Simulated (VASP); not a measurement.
# CsRe (F-43m) in VASP: further runs

Aim: see how the results for CsRe move with the level of theory and the settings. Levels: PBE, LDA. Tasks: single point, band structure.

Program: VASP 6.6.1. These are calculated values, not measurements. Logs are shortened: lines on timing, memory, paths and dates and some standing lists are left out, and cuts for length are marked.

**1. The crystal as given**

The structure is cubic, space group F-43m (No. 216). The conventional cell has a = 6.845 Å, b = 6.845 Å, c = 6.845 Å, α = 90.00°, β = 90.00°, γ = 90.00°. Cs (site symmetry -43m) has 4 Re at 2.96 Å as nearest neighbours. Re (site symmetry -43m) has 4 Cs at 2.96 Å as nearest neighbours.

The cell was built by a generator and needn't be a form met in nature.

**2. Single point, PBE, 40.07 Å³/atom (strain = -0.04)**

The input, INCAR:

```
SYSTEM = CsRe
PREC = Accurate
ENCUT = 520
EDIFF = 1E-7
ISMEAR = -1
SIGMA = 0.05
LREAL = .False.
LASPH = .True.
NELM = 60
ALGO = Fast
ISIF = 2
LWAVE = .False.
LCHARG = .False.
GGA = PE
```

The input, KPOINTS:

```
Automatic mesh
0
Gamma
  7 7 7
  0 0 0
```

The input, POSCAR:

```
CsRe
1.0
   -0.0684460478      3.4223023900      3.4223023900
    3.4223023900     -0.0684460478      3.4223023900
    3.3538563422      3.3538563422      0.0000000000
Cs Re
1 1
Direct
    0.2500000000      0.2500000000      0.2500000000
    0.5000000000      0.5000000000      0.5000000000
```

Potentials or basis: VASP PAW PBE potentials, release 64 (Cs_sv, Re).

Run with:

```sh
> cat potpaw_PBE.64/Cs_sv/POTCAR potpaw_PBE.64/Re/POTCAR > POTCAR
> mpirun -np 1 vasp_std > vasp.out
```

OUTCAR:

```text
SYSTEM = CsRe
   PREC = Accurate
   ENCUT = 520
   EDIFF = 1E-7
   ISMEAR = -1
   LREAL = .False.
   LASPH = .True.
   NELM = 60
   ISIF = 2
   GGA = PE

 ion  position               nearest neighbor table
   1  0.250  0.250  0.250-   2 2.92   2 2.92   2 3.00   2 3.00
   2  0.500  0.500  0.500-   1 2.92   1 2.92   1 3.00   1 3.00

  LATTYP: Found a body centered orthorhombic cell.
 ALAT       =     4.7430691254
 B/A-ratio  =     1.0408163265
 C/A-ratio  =     1.4430750636

  Lattice vectors:

 A1 = (   0.0684460478,  -3.4223023900,  -3.4223023900)
 A2 = (  -0.0684460478,   3.4223023900,  -3.4223023900)
 A3 = (   3.4223023900,  -0.0684460478,   3.4223023900)

Analysis of symmetry for initial positions (statically):
=====================================================================
 Subroutine PRICEL returns:
 Original cell was already a primitive cell.

 Routine SETGRP: Setting up the symmetry group for a
 body centered orthorhombic supercell.

 Subroutine GETGRP returns: Found  4 space group operations
 (whereof  4 operations were pure point group operations)
 out of a pool of  8 trial point group operations.

The static configuration has the point symmetry C_2v.

Analysis of symmetry for dynamics (positions and initial velocities):
=====================================================================
 Subroutine PRICEL returns:
 Original cell was already a primitive cell.

 Routine SETGRP: Setting up the symmetry group for a
 body centered orthorhombic supercell.

 Subroutine GETGRP returns: Found  4 space group operations
 (whereof  4 operations were pure point group operations)
 out of a pool of  8 trial point group operations.

The dynamic configuration has the point symmetry C_2v.

 Subroutine INISYM returns: Found  4 space group operations
 (whereof  4 operations are pure point group operations),
 and found     1 'primitive' translations

----------------------------------------------------------------------------------------

                                     Primitive cell

  volume of cell :      80.1330

  direct lattice vectors                    reciprocal lattice vectors
    -0.068446048  3.422302390  3.422302390    -0.143235758  0.143235758  0.146100474
     3.422302390 -0.068446048  3.422302390     0.143235758 -0.143235758  0.146100474
     3.353856342  3.353856342  0.000000000     0.149082116  0.149082116 -0.146100474

  length of vectors
     4.840350417  4.840350417  4.743069125     0.249756508  0.249756508  0.256507900

  position of ions in fractional coordinates (direct lattice)
     0.250000000  0.250000000  0.250000000
     0.500000000  0.500000000  0.500000000

  ion indices of the primitive-cell ions
   primitive index   ion index
                 1           1
                 2           2

----------------------------------------------------------------------------------------

 KPOINTS: Automatic mesh

Automatic generation of k-mesh.
 Grid dimensions read from file:
 generate k-points for:    7    7    7

 Generating k-lattice:

  Cartesian coordinates                     Fractional coordinates (reciprocal lattice)
    -0.020462251  0.020462251  0.020871496     0.142857143 -0.000000000  0.000000000
     0.020462251 -0.020462251  0.020871496    -0.000000000  0.142857143  0.000000000
     0.021297445  0.021297445 -0.020871496     0.000000000  0.000000000  0.142857143

  Length of vectors
     0.035679501  0.035679501  0.036643986

  Shift w.r.t. Gamma in fractional coordinates (k-lattice)
     0.000000000  0.000000000  0.000000000

 Subroutine IBZKPT returns following result:
 ===========================================

 Found     64 irreducible k-points:

 Following reciprocal coordinates:
            Coordinates               Weight
  0.000000  0.000000  0.000000      1.000000
  0.142857  0.000000  0.000000      4.000000
  0.285714  0.000000  0.000000      4.000000
  0.428571  0.000000  0.000000      4.000000
  0.142857  0.142857  0.000000      2.000000
  0.285714  0.142857  0.000000      4.000000
[... 16 lines left out ...]
 -0.142857 -0.000000  0.142857      8.000000
  0.285714  0.285714  0.142857      4.000000
 [... further k-points ...]
   k-points           NKPTS =     64   k-points in BZ     NKDIM =     64   number of bands    NBANDS=     12
   number of dos      NEDOS =    301   number of ions     NIONS =      2
   total plane-waves  NPLWV =  46656
   dimension x,y,z NGX =    36 NGY =   36 NGZ =   36
   dimension x,y,z NGXF=    72 NGYF=   72 NGZF=   72
   ions per type =               1   1
   NGX,Y,Z   is equivalent  to a cutoff of  12.36, 12.36, 12.62 a.u.
   NGXF,Y,Z  is equivalent  to a cutoff of  24.73, 24.73, 25.24 a.u.
 SYSTEM =  CsRe
   PREC   = accura    normal or accurate (medium, high low for compatibility)
   ISTART =      0    job   : 0-new  1-cont  2-samecut
   ICHARG =      2    charge: 1-file 2-atom 10-const
   ISPIN  =      1    spin polarized calculation?
[... 25 lines left out ...]
     AMIX_MAG =   1.60;   BMIX_MAG =  1.00
  volume/ion in A,a.u.               =      40.07       270.38
  Fermi-wavevector in a.u.,A,eV,Ry     =   0.956851  1.808186 12.457005  0.915564
  Thomas-Fermi vector in A             =   2.085816
   LORBIT       =      0    0 simple, 1 ext, 2 COOP (PROOUT), +10 PAW based schemes
   GGA     = PE    functional components
   LHFCALC =     F    Hartree Fock is set to
   AEXX    =    0.0000 exact exchange contribution
   IVDW    =     0    specifies the selected vdW correction
   LEPSILON=     F    determine dielectric tensor
   LRPA    =     F    only Hartree local field effects (RPA)
 non-spin polarized calculation
 RMM-DIIS sequential band-by-band and
  energy-cutoff  :      520.00
  volume of cell :       80.13
 maximum number of plane-waves:      2188
   NGX = 17   NGY = 17   NGZ = 17

 number of electron      16.0000000 magnetization

 Free energy of the ion-electron system (eV)
  ---------------------------------------------------
  ext. energy  EPLUGINS =         0.00000000
  ---------------------------------------------------
  free energy    TOTEN  =        -4.82506615 eV

  energy without entropy =       -4.76065238  energy(sigma->0) =       -4.79285927

 E-fermi :   1.3072     XC(G=0):  -8.4899

 val. band max:        1.3043953947   @ k =  -0.1429   0.1429   0.0000
 cond. band min:       1.3097668883   @ k =   0.4286   0.2857   0.0000
 fundamental gap:      0.0053714936
 Fermi energy:         1.3071675508

 k-point     1 :       0.0000    0.0000    0.0000
  band No.  band energies     occupation
      1     -20.5684      2.00000
      2      -7.5649      2.00000
      3      -7.5451      2.00000
      4      -7.5158      2.00000
      5      -0.9991      2.00000
      6       0.6794      1.99999
      7       0.6905      1.99999
      8       1.7846      0.00014
      9       1.7871      0.00014
     10       1.7893      0.00013
     11       4.5219      0.00000
     12       4.7305      0.00000

 k-point     2 :       0.1429    0.0000    0.0000
  band No.  band energies     occupation
      1     -20.5596      2.00000
      2      -7.6218      2.00000
      3      -7.5639      2.00000
      4      -7.5291      2.00000
      5      -0.6780      2.00000
      6       0.6449      2.00000
      7       0.6661      1.99999
      8       1.6006      0.00563
      9       1.7678      0.00020
     10       1.7830      0.00015
     11       4.1515      0.00000
     12       4.9171      0.00000

 k-point     3 :       0.2857    0.0000    0.0000
  band No.  band energies     occupation
      1     -20.5396      2.00000
      2      -7.8083      2.00000
      3      -7.5618      2.00000
      4      -7.5255      2.00000
      5       0.0501      2.00000
      6       0.6400      2.00000
      7       0.6819      1.99999
      8       1.1637      1.89259
      9       1.6169      0.00407
     10       1.6616      0.00167
     11       3.7708      0.00000
     12       5.1898      0.00000
[... 286 lines left out ...]
 k-point    23 :      -0.1429   -0.0000    0.1429
  band No.  band energies     occupation
      1     -20.5454      2.00000
      2      -7.7431      2.00000
      3      -7.5750      2.00000
      4      -7.5223      2.00000
      5      -0.1940      2.00000
      6       0.5295      2.00000
      7       0.7331      1.99998
      8       1.3419      0.66635
      9       1.5932      0.00653
     10       1.8466      0.00004
     11       3.9814      0.00000
     12       4.9054      0.00000

 k-point    24 :       0.2857    0.2857    0.1429
  band No.  band energies     occupation
      1     -20.5377      2.00000
      2      -7.8012      2.00000
      3      -7.5787      2.00000
      4      -7.5230      2.00000
      5       0.0437      2.00000
      6       0.4533      2.00000
      7       0.8262      1.99987
      8       1.2522      1.50041
      9       1.5012      0.04045
     10       1.8027      0.00010
     11       3.7657      0.00000
     12       5.1768      0.00000

 [... further k-points ...]

------------------------ aborting loop because EDIFF is reached ----------------------------------------

  FORCE on cell =-STRESS in cart. coord.  units (eV):
  Direction    XX          YY          ZZ          XY          YZ          ZX
  --------------------------------------------------------------------------------------
  -------------------------------------------------------------------------------------
  Total       -0.4377644     -0.4377644     -0.4108276     -0.0207692      0.0000000      0.0000000
  in kB       -8.7526507     -8.7526507     -8.2140778     -0.4152596      0.0000000      0.0000000
  external PRESSURE =      -8.5731264 kB  Pullay stress =       0.0000000 kB

 VOLUME and BASIS-vectors are now :
 -----------------------------------------------------------------------------
  energy-cutoff  :      520.00
  volume of cell :       80.13
      direct lattice vectors                 reciprocal lattice vectors
    -0.068446048  3.422302390  3.422302390    -0.143235758  0.143235758  0.146100474
     3.422302390 -0.068446048  3.422302390     0.143235758 -0.143235758  0.146100474
     3.353856342  3.353856342  0.000000000     0.149082116  0.149082116 -0.146100474

 POSITION                                       TOTAL-FORCE (eV/Angst)
 -----------------------------------------------------------------------------------
      1.67693      1.67693      1.71115        -0.000000     -0.000000     -0.062422
      3.35386      3.35386      3.42230         0.000000      0.000000      0.062422
 -----------------------------------------------------------------------------------
    total drift:                                0.000000      0.000000     -0.000194

  FREE ENERGIE OF THE ION-ELECTRON SYSTEM (eV)
  ---------------------------------------------------
  free  energy   TOTEN  =        -4.8250661545 eV

  energy  without entropy=       -4.7606523791  energy(sigma->0) =       -4.79285927
```

Run time: 71 s. Hardware: 1 thread of Intel Xeon Platinum 8375C at 2.90GHz (Ice Lake), shared host; peak memory 0.25 GiB.

What came out:

```
Free energy            : -4.8251 eV
Pressure               : -0.9 GPa
Largest force          : 0.062 eV/Å
Band gap on the k mesh : none (metal or under the smearing width)
```

**3. Single point, PBE, 40.08 Å³/atom (strain = -0.02)**

INCAR is that of step 2.

KPOINTS is that of step 2.

The input, POSCAR:

```
CsRe
1.0
   -0.0342230239      3.4223023900      3.4223023900
    3.4223023900     -0.0342230239      3.4223023900
    3.3880793661      3.3880793661      0.0000000000
Cs Re
1 1
Direct
    0.2500000000      0.2500000000      0.2500000000
    0.5000000000      0.5000000000      0.5000000000
```

Potentials or basis: VASP PAW PBE potentials, release 64 (Cs_sv, Re).

Run with:

```sh
> cat potpaw_PBE.64/Cs_sv/POTCAR potpaw_PBE.64/Re/POTCAR > POTCAR
> mpirun -np 1 vasp_std > vasp.out
```

Wall time 77 s (1 thread of Intel Xeon Platinum 8375C at 2.90GHz (Ice Lake), shared host); peak memory 0.25 GiB.

The run converged. Its results:

- Free energy: -4.8247 eV
- Pressure: -0.8 GPa
- Largest force: 0.032 eV/Å
- Band gap on the k mesh: none (metal or under the smearing width)

**4. Band structure, LDA**

The input, INCAR:

```
  ALGO = Normal
  EDIFF = 1E-7
  ENCUT = 520
  ISIF = 2
  ISMEAR = -1
  LASPH = T
  LCHARG = F
  LMAXMIX = 4
  LREAL = F
  LWAVE = F
  NBANDS = 15
  NELM = 100
  PREC = Accurate
  SIGMA = 0.05
```

The input, KPOINTS:

```
k-points
0
Gamma
  7 7 7
```

The input, POSCAR:

```
CsRe
1.0
    0.0000000000      3.4223023900      3.4223023900
    3.4223023900      0.0000000000      3.4223023900
    3.4223023900      3.4223023900      0.0000000000
Cs Re
1 1
Direct
    0.2500000000      0.2500000000      0.2500000000
    0.5000000000      0.5000000000      0.5000000000
```

The input, KPOINTS_OPT:

```
path GXWKGLUWLK,UX
10
line-mode
reciprocal
 0.0000000000  0.0000000000  0.0000000000  G
 0.5000000000  0.0000000000  0.5000000000  X

 0.5000000000  0.0000000000  0.5000000000  X
 0.5000000000  0.2500000000  0.7500000000  W

 0.5000000000  0.2500000000  0.7500000000  W
 0.3750000000  0.3750000000  0.7500000000  K

 0.3750000000  0.3750000000  0.7500000000  K
 0.0000000000  0.0000000000  0.0000000000  G

 0.0000000000  0.0000000000  0.0000000000  G
 0.5000000000  0.5000000000  0.5000000000  L

 0.5000000000  0.5000000000  0.5000000000  L
 0.6250000000  0.2500000000  0.6250000000  U

 0.6250000000  0.2500000000  0.6250000000  U
 0.5000000000  0.2500000000  0.7500000000  W

 0.5000000000  0.2500000000  0.7500000000  W
 0.5000000000  0.5000000000  0.5000000000  L

 0.5000000000  0.5000000000  0.5000000000  L
 0.3750000000  0.3750000000  0.7500000000  K

 0.6250000000  0.2500000000  0.6250000000  U
 0.5000000000  0.0000000000  0.5000000000  X
```

Potentials or basis: VASP PAW LDA potentials, release 64 (Cs_sv, Re).

Run with:

```sh
> cat potpaw_LDA.64/Cs_sv/POTCAR potpaw_LDA.64/Re/POTCAR > POTCAR
> mpirun -np 1 vasp_std > vasp.out
```

Run time: 68 s. Hardware: 1 thread of Intel Xeon Platinum 8259CL at 2.50GHz (Skylake/Cascade Lake), shared host; peak memory 0.19 GiB.

It converged, with:

```yaml
Free_energy: -6.2302 eV
Pressure: -4.0 GPa
Band_gap_along_the_path: none (metal or under the smearing width)
```

Levels at the corners of the path, in eV from the Fermi level:
| point | band 4 | band 5 | band 6 | band 7 | band 8 | band 9 | band 10 | band 11 | band 12 | band 13 |
| --- | --- | --- | --- | --- | --- | --- | --- | --- | --- | --- |
| Γ | -8.77 | -2.31 | -0.58 | -0.58 | 0.48 | 0.48 | 0.48 | 3.42 | 3.42 | 3.42 |
| X | -8.79 | -1.03 | -0.99 | -0.18 | -0.18 | -0.09 | 0.93 | 1.98 | 4.94 | 5.88 |
| X | -8.79 | -1.03 | -0.99 | -0.18 | -0.18 | -0.09 | 0.93 | 1.98 | 4.94 | 5.88 |
| W | -8.79 | -1.07 | -0.91 | -0.38 | -0.08 | 0.30 | 0.59 | 3.02 | 3.41 | 4.81 |
| W | -8.79 | -1.07 | -0.91 | -0.38 | -0.08 | 0.30 | 0.59 | 3.02 | 3.41 | 4.81 |
| K | -8.78 | -1.10 | -0.76 | -0.46 | -0.04 | 0.15 | 0.61 | 2.52 | 4.37 | 4.80 |
| K | -8.78 | -1.10 | -0.76 | -0.46 | -0.04 | 0.15 | 0.61 | 2.52 | 4.37 | 4.80 |
| Γ | -8.77 | -2.31 | -0.58 | -0.58 | 0.48 | 0.48 | 0.48 | 3.42 | 3.42 | 3.42 |
| Γ | -8.77 | -2.31 | -0.58 | -0.58 | 0.48 | 0.48 | 0.48 | 3.42 | 3.42 | 3.42 |
| L | -8.77 | -0.67 | -0.51 | -0.47 | -0.47 | 0.03 | 0.03 | 2.78 | 4.23 | 4.23 |
| L | -8.77 | -0.67 | -0.51 | -0.47 | -0.47 | 0.03 | 0.03 | 2.78 | 4.23 | 4.23 |
| U | -8.78 | -1.10 | -0.76 | -0.46 | -0.04 | 0.15 | 0.61 | 2.52 | 4.37 | 4.80 |
| U | -8.78 | -1.10 | -0.76 | -0.46 | -0.04 | 0.15 | 0.61 | 2.52 | 4.37 | 4.80 |
| W | -8.79 | -1.07 | -0.91 | -0.38 | -0.08 | 0.30 | 0.59 | 3.02 | 3.41 | 4.81 |
| W | -8.79 | -1.07 | -0.91 | -0.38 | -0.08 | 0.30 | 0.59 | 3.02 | 3.41 | 4.81 |
| L | -8.77 | -0.67 | -0.51 | -0.47 | -0.47 | 0.03 | 0.03 | 2.78 | 4.23 | 4.23 |
| L | -8.77 | -0.67 | -0.51 | -0.47 | -0.47 | 0.03 | 0.03 | 2.78 | 4.23 | 4.23 |
| K | -8.78 | -1.10 | -0.76 | -0.46 | -0.04 | 0.15 | 0.61 | 2.52 | 4.37 | 4.80 |
| U | -8.78 | -1.10 | -0.76 | -0.46 | -0.04 | 0.15 | 0.61 | 2.52 | 4.37 | 4.80 |
| X | -8.79 | -1.03 | -0.99 | -0.18 | -0.18 | -0.09 | 0.93 | 1.98 | 4.94 | 5.88 |

Caveat: spin-orbit coupling is left out, which moves the levels of the heavy elements.

**5. Band structure, PBE**

INCAR: that of step 4 with these lines changed.

```diff
@@ -3,2 +3,3 @@
   ENCUT = 520
+  GGA = PE
   ISIF = 2
```

KPOINTS is that of step 4.

POSCAR is that of step 4.

KPOINTS_OPT is that of step 4.

Potentials or basis: VASP PAW PBE potentials, release 64 (Cs_sv, Re).

Run with:

```sh
> cat potpaw_PBE.64/Cs_sv/POTCAR potpaw_PBE.64/Re/POTCAR > POTCAR
> mpirun -np 1 vasp_std > vasp.out
```

It took 82 s on 1 thread of Intel Xeon Platinum 8259CL at 2.50GHz (Skylake/Cascade Lake), shared host; peak memory 0.23 GiB.

The run converged. Its results:

```
Free energy             : -4.8245 eV
Pressure                : -0.8 GPa
Band gap along the path : none (metal or under the smearing width)
```

Levels at the corners of the path, in eV from the Fermi level:
| point | band 4 | band 5 | band 6 | band 7 | band 8 | band 9 | band 10 | band 11 | band 12 | band 13 |
| --- | --- | --- | --- | --- | --- | --- | --- | --- | --- | --- |
| Γ | -8.84 | -2.30 | -0.62 | -0.62 | 0.48 | 0.48 | 0.48 | 3.40 | 3.40 | 3.40 |
| X | -8.86 | -1.05 | -0.99 | -0.18 | -0.18 | -0.13 | 0.89 | 1.99 | 5.01 | 5.85 |
| X | -8.86 | -1.05 | -0.99 | -0.18 | -0.18 | -0.13 | 0.89 | 1.99 | 5.01 | 5.85 |
| W | -8.86 | -1.06 | -0.92 | -0.41 | -0.07 | 0.29 | 0.55 | 3.01 | 3.43 | 4.89 |
| W | -8.86 | -1.06 | -0.92 | -0.41 | -0.07 | 0.29 | 0.55 | 3.01 | 3.43 | 4.89 |
| K | -8.85 | -1.10 | -0.77 | -0.48 | -0.04 | 0.13 | 0.58 | 2.52 | 4.41 | 4.78 |
| K | -8.85 | -1.10 | -0.77 | -0.48 | -0.04 | 0.13 | 0.58 | 2.52 | 4.41 | 4.78 |
| Γ | -8.84 | -2.30 | -0.62 | -0.62 | 0.48 | 0.48 | 0.48 | 3.40 | 3.40 | 3.40 |
| Γ | -8.84 | -2.30 | -0.62 | -0.62 | 0.48 | 0.48 | 0.48 | 3.40 | 3.40 | 3.40 |
| L | -8.84 | -0.67 | -0.50 | -0.50 | -0.50 | 0.04 | 0.04 | 2.80 | 4.20 | 4.20 |
| L | -8.84 | -0.67 | -0.50 | -0.50 | -0.50 | 0.04 | 0.04 | 2.80 | 4.20 | 4.20 |
| U | -8.85 | -1.10 | -0.77 | -0.48 | -0.04 | 0.13 | 0.58 | 2.52 | 4.41 | 4.78 |
| U | -8.85 | -1.10 | -0.77 | -0.48 | -0.04 | 0.13 | 0.58 | 2.52 | 4.41 | 4.78 |
| W | -8.86 | -1.06 | -0.92 | -0.41 | -0.07 | 0.29 | 0.55 | 3.01 | 3.43 | 4.89 |
| W | -8.86 | -1.06 | -0.92 | -0.41 | -0.07 | 0.29 | 0.55 | 3.01 | 3.43 | 4.89 |
| L | -8.84 | -0.67 | -0.50 | -0.50 | -0.50 | 0.04 | 0.04 | 2.80 | 4.20 | 4.20 |
| L | -8.84 | -0.67 | -0.50 | -0.50 | -0.50 | 0.04 | 0.04 | 2.80 | 4.20 | 4.20 |
| K | -8.85 | -1.10 | -0.77 | -0.48 | -0.04 | 0.13 | 0.58 | 2.52 | 4.41 | 4.78 |
| U | -8.85 | -1.10 | -0.77 | -0.48 | -0.04 | 0.13 | 0.58 | 2.52 | 4.41 | 4.78 |
| X | -8.86 | -1.05 | -0.99 | -0.18 | -0.18 | -0.13 | 0.89 | 1.99 | 5.01 | 5.85 |

Caveat: spin-orbit coupling is left out, which moves the levels of the heavy elements.
